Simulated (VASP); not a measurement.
```yaml
crystal:
  lattice:
    - [0.00000, 2.87087, 2.87087]
    - [2.87087, 0.00000, 2.87087]
    - [2.87087, 2.87087, 0.00000]
  atoms:
    - { symbol: Ga, position: [0.00000, 0.00000, 0.00000] }
    - { symbol: As, position: [0.25000, 0.25000, 0.25000] }
```

Calculation: PBE GGA, VASP's PBE PAW potentials (set 64) (plane waves; VASP). Run with 400 eV cut-off, 8×8×8 Γ-centred mesh, Gaussian smearing of 0.010 eV, potentials Ga_d As.

The dielectric response may not be converged in the k-mesh; for small gaps it tends to come out too large.

**Question.** The job: GaAs (zinc blende), 2 atoms, PBE, DFPT for the electronic ε and Born charges (field response only, no phonons), 400 eV, 8×8×8 Γ-centred mesh. Roughly how much core time does it take on a busy server core?

**Answer.** About 3 core-minutes (one run on a shared machine, a rough figure). It had 29 irreducible k-points, 13 bands, up to 881 plane waves and 145 electronic steps.

The compound is GaAs in the zinc blende structure. It was relaxed first.
